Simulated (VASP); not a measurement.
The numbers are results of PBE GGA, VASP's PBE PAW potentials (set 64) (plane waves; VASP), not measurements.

VASP ran on this input.

### KPOINTS
```
Regular mesh
0
G
 5 3 5
0 0 0
```

### POSCAR
```
TiO2
18.38840
  0.2800200126   0.0000000000   0.0000000000
  0.0000000000   0.5000000000   0.0000000000
  0.0000000000   0.0000000000   0.2968784669
Ti O
8 16
Cartesian
  0.0386175599   0.1855150000   0.1195173332
  0.2414024527   0.3144850000   0.1773611337
  0.1013924464   0.3144850000   0.2679565666
  0.1786275662   0.1855150000   0.0289219002
  0.1786275662   0.0644850000   0.1773611337
  0.1013924464   0.4355150000   0.1195173332
  0.2414024527   0.4355150000   0.0289219002
  0.0386175599   0.0644850000   0.2679565666
  0.1301281001   0.1348550000   0.1157796333
  0.1498919126   0.3651450000   0.1810988336
  0.0098819062   0.3651450000   0.2642188667
  0.2701381064   0.1348550000   0.0326596001
  0.2701381064   0.1151450000   0.1810988336
  0.0098819062   0.3848550000   0.1157796333
  0.1498919126   0.3848550000   0.0326596001
  0.1301281001   0.1151450000   0.2642188667
  0.2286727429   0.0052400000   0.2526999822
  0.0513472697   0.4947600000   0.0441784847
  0.1913572760   0.4947600000   0.1042607488
  0.0886627366   0.0052400000   0.1926177181
  0.0886627366   0.2447600000   0.0441784847
  0.1913572760   0.2552400000   0.2526999822
  0.0513472697   0.2552400000   0.1926177181
  0.2286727429   0.2447600000   0.1042607488
```

INCAR:
```
SYSTEM = TiO2
PREC = Accurate
ENCUT = 400
EDIFF = 1E-02
NELM = 100
ALGO = Normal
LREAL = Auto
LASPH = .TRUE.
ISMEAR = -1
SIGMA = 0.01
GGA = PE
LMAXMIX = 4
LWAVE = .FALSE.
LCHARG = .FALSE.
ISIF = 2
```

POTCAR, in this order: Ti_sv O (PBE.64 set). Program: vasp_std.

At this cut-off the stress carries a Pulay error, which pulls relaxed volumes low.

**Question.** Estimate the energy per atom (σ→0), pressure, largest force, band gap (on the k-mesh).

**Answer.** 
```
Property                           Value
------------------------  --------------
energy per atom (σ→0)     -8.969 eV/atom
band gap (on the k-mesh)         2.29 eV
pressure                       -3.37 GPa
largest force                 0.108 eV/Å
```

**OSZICAR**
```
...
DAV:   5    -0.283421319966E+03   -0.37318E+01   -0.37306E+01  6584   0.168E+01    0.650E+01
DAV:   6    -0.216850147366E+03    0.66571E+02   -0.43902E+02  5666   0.101E+02    0.251E+01
DAV:   7    -0.215914025008E+03    0.93612E+00   -0.68623E+01  5920   0.324E+01    0.155E+01
DAV:   8    -0.216067391436E+03   -0.15337E+00   -0.17321E+01  5654   0.197E+01    0.860E+00
DAV:   9    -0.215254106126E+03    0.81329E+00   -0.83516E+00  5760   0.130E+01    0.254E+00
DAV:  10    -0.215249367155E+03    0.47390E-02   -0.64380E-01  6161   0.315E+00    0.551E-01
DAV:  11    -0.215245089728E+03    0.42774E-02   -0.49261E-02  3968   0.908E-01
   1 F= -.21524509E+03 E0= -.21524509E+03  d E =-.103792E-15
```

The structure is brookite TiO2 (Pbca), from a computed database. The cell was not relaxed at this level. The run is one of a series of settings, some of them coarse on purpose: here EDIFF = 1E-02 against 1E-6 in the base run, which stops the SCF early and leaves the forces and pressure rough.
